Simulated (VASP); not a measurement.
All values below come from PBE GGA, VASP's PBE PAW potentials (set 64) (plane waves; VASP).

A VASP calculation is set up with these files.

**KPOINTS**
```
Automatic mesh
0
Gamma
6 6 6
0 0 0
```

**INCAR**
```
SYSTEM = Li3N
PREC = Accurate
ENCUT = 600
EDIFF = 1E-7
NELM = 100
ALGO = Normal
LREAL = .FALSE.
LASPH = .TRUE.
ISMEAR = 0
SIGMA = 0.05
GGA = PE
LWAVE = .FALSE.
LCHARG = .FALSE.
ISIF = 2
```

File POSCAR:
```
Li3N
1
    1.8163155034    -3.1459510067     0.0000000000
    1.8163155034     3.1459510067    -0.0000000000
    0.0000000000     0.0000000000     3.8662002627
Li N
3 1
Direct
  0.3333330000   0.6666670000   1.0000000000
  0.6666670000   0.3333330000   0.0000000000
  0.0000000000   0.0000000000   0.5000000000
  0.0000000000   0.0000000000   0.0000000000
```

POTCAR, in this order: Li_sv N (PBE.64 set). Program: vasp_std.

Q: What will the output report for the number of irreducible k-points (NKPTS), number of bands (NBANDS), largest plane-wave count, number of space-group operations, FFT grid (NGX, NGY, NGZ)?

A: 
| Item | Value |
|---|---|
| number of irreducible k-points (NKPTS) | 28 |
| number of bands (NBANDS) | 11 |
| largest plane-wave count | 1491 |
| number of space-group operations | 24 |
| FFT grid (NGX, NGY, NGZ) | 30 × 30 × 32 |

The compound is Li3N in the alpha structure. It was relaxed first.
